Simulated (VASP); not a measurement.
Method: PBE GGA, VASP's PBE PAW potentials (set 64) (plane waves; VASP).

The input files of a VASP run:

**KPOINTS**
```
Automatic mesh
0
Gamma
4 4 2
0 0 0
```

**INCAR**
```
SYSTEM = Ba(MgP)2
PREC = Accurate
ENCUT = 400
EDIFF = 1E-6
NELM = 100
ALGO = Normal
LREAL = .FALSE.
LASPH = .TRUE.
ISMEAR = 0
SIGMA = 0.05
GGA = PE
LMAXMIX = 4
LWAVE = .TRUE.
LCHARG = .FALSE.
```

**POSCAR**
```
Ba(MgP)2
7.6199370
  0.5757776459   0.0000000000   0.0000000000
 -0.2878888229   0.4986381208   0.0000000000
  0.0000000000   0.0000000000   0.9999999690
Ba Mg P
1 2 2
Direct
  0.0000000000   0.0000000000   0.0000000000
  0.6666670000   0.3333330000   0.3775196874
  0.3333330000   0.6666670000   0.6224803126
  0.6666670000   0.3333330000   0.7227242161
  0.3333330000   0.6666670000   0.2772757839
```

POTCAR, in this order: Ba_sv Mg P (PBE.64 set). Program: vasp_std.

The resulting files:

### OSZICAR
```
       N       E                     dE             d eps       ncg     rms          rms(c)
DAV:   1     0.995477080178E+02    0.99548E+02   -0.82853E+03   256   0.100E+03
DAV:   2    -0.144950676945E+02   -0.11404E+03   -0.11111E+03   344   0.175E+02
DAV:   3    -0.215459605767E+02   -0.70509E+01   -0.70454E+01   360   0.493E+01
DAV:   4    -0.216670704239E+02   -0.12111E+00   -0.12108E+00   384   0.666E+00
DAV:   5    -0.216715816846E+02   -0.45113E-02   -0.45112E-02   408   0.851E-01    0.636E+00
DAV:   6    -0.204567565004E+02    0.12148E+01   -0.34889E+00   272   0.684E+00    0.419E+00
DAV:   7    -0.203688145815E+02    0.87942E-01   -0.73393E-01   344   0.350E+00    0.202E+00
DAV:   8    -0.203715382761E+02   -0.27237E-02   -0.54228E-02   336   0.130E+00    0.286E-01
DAV:   9    -0.203719177987E+02   -0.37952E-03   -0.65864E-03   360   0.422E-01    0.162E-01
DAV:  10    -0.203725727417E+02   -0.65494E-03   -0.83811E-04   336   0.182E-01    0.365E-02
DAV:  11    -0.203726658345E+02   -0.93093E-04   -0.15773E-04   352   0.826E-02    0.200E-02
DAV:  12    -0.203726673548E+02   -0.15203E-05   -0.62987E-06   416   0.132E-02    0.119E-02
DAV:  13    -0.203726707988E+02   -0.34441E-05   -0.44213E-06   320   0.121E-02    0.314E-03
DAV:  14    -0.203726710488E+02   -0.24992E-06   -0.35112E-07   312   0.339E-03
   1 F= -.20372671E+02 E0= -.20372671E+02  d E =-.503541E-18
```

OUTCAR:
```
------------------------ aborting loop because EDIFF is reached ----------------------------------------
  FORCE on cell =-STRESS in cart. coord.  units (eV):
  Direction    XX          YY          ZZ          XY          YZ          ZX
  --------------------------------------------------------------------------------------
  Total        0.1084217      0.1084217     -0.0531603      0.0000000     -0.0000000     -0.0000000
  in kB        1.3675160      1.3675163     -0.6705078      0.0000000     -0.0000000     -0.0000000
  external PRESSURE =       0.6881749 kB  Pullay stress =       0.0000000 kB
  volume of cell :      127.03
      direct lattice vectors                 reciprocal lattice vectors
     4.387389387  0.000000000  0.000000000     0.227925974  0.131593109  0.000000000
    -2.193694694  3.799591066  0.000000000     0.000000000  0.263186217  0.000000000
     0.000000000  0.000000000  7.619936764     0.000000000  0.000000000  0.131234685
 POSITION                                       TOTAL-FORCE (eV/Angst)
 -----------------------------------------------------------------------------------
      0.00000      0.00000      0.00000        -0.000000      0.000000      0.000000
      2.19370      1.26653      2.87668        -0.000000      0.000000     -0.008631
     -0.00000      2.53306      4.74326        -0.000000     -0.000000      0.008631
      2.19370      1.26653      5.50711        -0.000000     -0.000000      0.020134
     -0.00000      2.53306      2.11282         0.000000      0.000000     -0.020134
 -----------------------------------------------------------------------------------
    total drift:                               -0.000000      0.000000      0.000000
  FREE ENERGIE OF THE ION-ELECTRON SYSTEM (eV)
  ---------------------------------------------------
  free  energy   TOTEN  =       -20.3726710488 eV

  energy  without entropy=      -20.3726710488  energy(sigma->0) =      -20.37267105
```
(Selected blocks of OUTCAR.)

The structure comes from a computed database's BaMg2P2 entry (P-3m1); how it stands against other phases isn't given here. It was relaxed first.
